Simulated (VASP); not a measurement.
These are PBE GGA, VASP's PBE PAW potentials (set 64) (plane waves; VASP) values and carry that method's errors.

Input for VASP

**KPOINTS**
```
Automatic mesh
0
Monkhorst-Pack
5 5 5
0 0 0
```

POSCAR:
```
PrS
1
    0.0000000000     2.9035900000     2.9035900000
    2.9035900000     0.0000000000     2.9035900000
    2.9035900000     2.9035900000     0.0000000000
Pr S
1 1
Direct
  0.0000000000   0.0000000000   0.0000000000
  0.5000000000   0.5000000000   0.5000000000
```

**INCAR**
```
SYSTEM  =  PrS
PREC  =  Accurate; ENCUT  =  400; LREAL  =  .FALSE.
LASPH  =  .TRUE.
EDIFF  =  1E-6; NELM  =  100; ALGO  =  Normal
LMAXMIX  =  6
ISMEAR  =  1; SIGMA  =  0.1
GGA  =  PE
ISIF  =  2
LWAVE  =  .FALSE.; LCHARG  =  .FALSE.
```

POTCAR, in this order: Pr_3 S (PBE.64 set). Program: vasp_std.

Question: What will the output report for the number of irreducible k-points (NKPTS), number of bands (NBANDS), largest plane-wave count, number of space-group operations, FFT grid (NGX, NGY, NGZ)?

Answer: 
```json
{
 "number of irreducible k-points (NKPTS)": "10",
 "number of bands (NBANDS)": "12",
 "largest_plane_wave_count": "899",
 "number_of_space_group_operations": "48",
 "FFT grid (NGX, NGY, NGZ)": "28 × 28 × 28"
}
```

The structure comes from a computed database's PrS entry (Fm-3m); how it stands against other phases isn't given here. The cell was not relaxed at this level. The run is one of a series of settings (KPOINTS 5×5×5 Monkhorst-Pack mesh against the base run), some of them coarse on purpose. The electron count is odd and the run is not spin-polarised, which forces a metal. The 4f electrons are frozen in the core of the lanthanide potential, so the 4f levels and their magnetism are missing.
